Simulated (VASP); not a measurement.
Level of theory: PBEsol GGA, VASP's PBE PAW potentials (set 64) (plane waves; VASP 6.6.1).

VASP input:

INCAR:
```
! general
SYSTEM  = ZrO2(110) slab
PREC    = Normal
ENCUT   = 450
LREAL   = Auto
LASPH   = T

! electronic loop
EDIFF   = 1E-6
NELM    = 100
NELMIN  = 4
ALGO    = Normal
LMAXMIX = 4

! smearing
ISMEAR  = 0
SIGMA   = 0.05

! functional
GGA     = PS

! output
LWAVE   = F
LCHARG  = F
LORBIT  = 11
LVHAR   = T

! other
LDIPOL  = T
IDIPOL  = 3
DIPOL   = 0.5 0.5 0.5
```

**POSCAR**
```
ZrO2(110) slab
1
    3.5829763117     0.0000000000     0.0000000000
    0.0000000000     5.0670930126     0.0000000000
    0.0000000000     0.0000000000    25.6814220828
Zr O
6 12
Direct
  0.0000000000   0.0000000000   0.3348339904
  0.5000000000   0.5000000000   0.3866792702
  0.0000000000   0.0000000000   0.4703819085
  0.5000000000   0.5000000000   0.5296180915
  0.0000000000   0.0000000000   0.6133207298
  0.5000000000   0.5000000000   0.6651660096
  0.5000000000   0.2405417528   0.3239831222
  0.0000000000   0.2531423717   0.3953856061
  1.0000000000   0.7468576283   0.3953856061
  0.5000000000   0.7594582472   0.3239831222
  0.5000000000   0.2481741852   0.4646566405
  1.0000000000   0.2518258148   0.5353433595
  0.0000000000   0.7481741852   0.5353433595
  0.5000000000   0.7518258148   0.4646566405
  0.5000000000   0.2468576283   0.6046143939
  0.0000000000   0.2594582472   0.6760168778
  0.0000000000   0.7405417528   0.6760168778
  0.5000000000   0.7531423717   0.6046143939
```

### KPOINTS
```
Automatic mesh
0
Gamma
6 4 1
0 0 0
```

POTCAR, in this order: Zr_sv O (PBE.64 set). Program: vasp_std. Read from the step before: WAVECAR.

Output of the run:

### OSZICAR
```
       N       E                     dE             d eps       ncg     rms          rms(c)
DAV:   1    -0.176494841347E+03   -0.17649E+03   -0.36247E-04  2948   0.123E-01    0.306E-02
DAV:   2    -0.176494803108E+03    0.38239E-04   -0.18320E-04  2828   0.744E-02    0.663E-03
DAV:   3    -0.176494802403E+03    0.70471E-06   -0.28339E-05  2336   0.246E-02    0.583E-03
DAV:   4    -0.176494801763E+03    0.63981E-06   -0.50928E-06  2132   0.876E-03
   1 F= -.17649480E+03 E0= -.17649480E+03  d E =-.930921E-15
```

### OUTCAR
```
------------------------ aborting loop because EDIFF is reached ----------------------------------------
  FORCE on cell =-STRESS in cart. coord.  units (eV):
  Direction    XX          YY          ZZ          XY          YZ          ZX
  --------------------------------------------------------------------------------------
  Total      -13.2465607      4.7662953     -1.0875611      0.0000000      0.0000000      0.0000000
  in kB      -45.5189079     16.3783311     -3.7371658      0.0000000      0.0000000      0.0000000
  external PRESSURE =     -10.9592475 kB  Pullay stress =       0.0000000 kB
  volume of cell :      466.25
      direct lattice vectors                 reciprocal lattice vectors
     3.582976312  0.000000000  0.000000000     0.279097575  0.000000000  0.000000000
     0.000000000  5.067093013  0.000000000     0.000000000  0.197351814  0.000000000
     0.000000000  0.000000000 25.681422083     0.000000000  0.000000000  0.038938654
 POSITION                                       TOTAL-FORCE (eV/Angst)
 -----------------------------------------------------------------------------------
      0.00000      0.00000      8.59901         0.000000     -0.000000     -0.018665
      1.79149      2.53355      9.93047         0.000000     -0.000000      0.001285
      0.00000      0.00000     12.08008         0.000000     -0.000000      0.011548
      1.79149      2.53355     13.60135         0.000000     -0.000000     -0.011548
      0.00000      0.00000     15.75095         0.000000     -0.000000     -0.001285
      1.79149      2.53355     17.08241         0.000000     -0.000000      0.018665
      1.79149      1.21885      8.32035         0.000000     -0.014145     -0.025143
      0.00000      1.28270     10.15406         0.000000      0.007013     -0.020116
      0.00000      3.78440     10.15406         0.000000     -0.007013     -0.020116
      1.79149      3.84825      8.32035         0.000000      0.014145     -0.025143
      1.79149      1.25752     11.93304         0.000000      0.013809     -0.013866
      0.00000      1.27602     13.74838         0.000000     -0.013809      0.013866
      0.00000      3.79107     13.74838         0.000000      0.013809      0.013866
      1.79149      3.80957     11.93304         0.000000     -0.013809     -0.013866
      1.79149      1.25085     15.52736         0.000000     -0.007013      0.020116
      0.00000      1.31470     17.36107         0.000000      0.014145      0.025143
      0.00000      3.75239     17.36107         0.000000     -0.014145      0.025143
      1.79149      3.81624     15.52736         0.000000      0.007013      0.020116
 -----------------------------------------------------------------------------------
    total drift:                                0.000000      0.000000     -0.000000
  FREE ENERGIE OF THE ION-ELECTRON SYSTEM (eV)
  ---------------------------------------------------
  free  energy   TOTEN  =      -176.4948017635 eV

  energy  without entropy=     -176.4948017635  energy(sigma->0) =     -176.49480176

 total charge

# of ion       s       p       d       tot
------------------------------------------
    1        2.187   6.038   1.492   9.717
    2        2.176   6.049   1.387   9.612
    3        2.176   6.052   1.369   9.597
    4        2.176   6.052   1.369   9.597
    5        2.176   6.049   1.387   9.612
    6        2.187   6.038   1.492   9.717
    7        1.571   3.471   0.000   5.042
    8        1.574   3.534   0.000   5.108
    9        1.574   3.534   0.000   5.108
   10        1.571   3.471   0.000   5.042
   11        1.570   3.519   0.000   5.089
   12        1.570   3.519   0.000   5.089
   13        1.570   3.519   0.000   5.089
   14        1.570   3.519   0.000   5.089
   15        1.574   3.534   0.000   5.108
   16        1.571   3.471   0.000   5.042
   17        1.571   3.471   0.000   5.042
   18        1.574   3.534   0.000   5.108
--------------------------------------------------
tot         31.939  78.373   8.496 118.809
```
(Selected blocks of OUTCAR.)

### OUTCAR
```
 val. band max:        0.1955266315   @ k =   0.0000   0.0000   0.0000

 cond. band min:       3.1926159464   @ k =   0.1667   0.0000   0.0000


 Fermi energy:         0.4615481622

 k-point     1 :       0.0000    0.0000    0.0000
  band No.  band energies     occupation
      1     -48.1263      2.00000
      2     -48.1261      2.00000
      3     -47.9776      2.00000
      4     -47.9577      2.00000
      5     -47.9521      2.00000
      6     -47.9184      2.00000
      7     -26.7920      2.00000
      8     -26.7591      2.00000
      9     -26.6343      2.00000
     10     -26.6332      2.00000
     11     -26.4937      2.00000
     12     -26.2713      2.00000
     13     -26.2108      2.00000
     14     -26.1244      2.00000
     15     -26.1019      2.00000
     16     -26.0969      2.00000
     17     -26.0112      2.00000
     18     -26.0053      2.00000
     19     -25.9904      2.00000
     20     -25.9594      2.00000
     21     -25.9040      2.00000
     22     -25.9007      2.00000
     23     -25.8883      2.00000
     24     -25.8487      2.00000
     25     -18.1900      2.00000
     26     -17.8097      2.00000
     27     -17.1187      2.00000
     28     -16.8359      2.00000
     29     -16.7863      2.00000
     30     -16.6857      2.00000
     31     -16.5921      2.00000
     32     -16.5657      2.00000
     33     -16.0080      2.00000
     34     -15.9430      2.00000
     35     -15.5470      2.00000
     36     -15.5365      2.00000
     37      -6.0978      2.00000
     38      -5.7774      2.00000
     39      -5.4639      2.00000
     40      -5.3112      2.00000
     41      -5.1936      2.00000
     42      -5.1792      2.00000
     43      -5.0660      2.00000
     44      -4.5044      2.00000
     45      -4.4891      2.00000
     46      -4.4446      2.00000
     47      -4.1665      2.00000
     48      -3.6906      2.00000
     49      -3.6644      2.00000
     50      -3.4943      2.00000
     51      -3.4862      2.00000
...
```

At this cut-off the stress carries a Pulay error, which pulls relaxed volumes low.

The cell is a thin slab with vacuum, built from ZrO2 (fluorite, the high-temperature cubic form, which is unstable at 0 K; the monoclinic form is the stable one): (110) face.
